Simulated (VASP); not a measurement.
```yaml
crystal:
  lattice:
    - [1.59122, -2.75608, 0.00000]
    - [1.59122, 2.75608, 0.00000]
    - [0.00000, 0.00000, 5.18010]
  atoms:
    - { symbol: Ga, position: [0.66667, 0.33333, 0.50003] }
    - { symbol: Ga, position: [0.33333, 0.66667, 0.00003] }
    - { symbol: N, position: [0.66667, 0.33333, 0.87697] }
    - { symbol: N, position: [0.35147, 0.64853, 0.37697] }
```

These are PBEsol GGA, VASP's PBE PAW potentials (set 64) (plane waves; VASP 6.6.1) values and carry that method's errors. Settings: 600 eV cut-off, 8×8×4 Γ-centred mesh, Gaussian smearing of 0.050 eV, potentials Ga_d N.

Task: Which forces act on the atoms, in eV/Å?

Result: 
| atom | Fx | Fy | Fz |
|---|---|---|---|
| Ga1 | 0.000 | -1.409 | 0.156 |
| Ga2 | 0.000 | -0.104 | 0.034 |
| N3 | 0.000 | -0.072 | -0.008 |
| N4 | 0.000 | 1.585 | -0.182 |

Task: Give the stress tensor in GPa (positive for a compressed cell).

Result: 
```
-3.08   0.00   0.00
 0.00   4.24  -2.40
 0.00  -2.40   0.16
```
The pressure is its mean diagonal, 0.44 GPa.

The compound is GaN in the wurtzite structure. This cell was strained or had an atom moved on purpose.
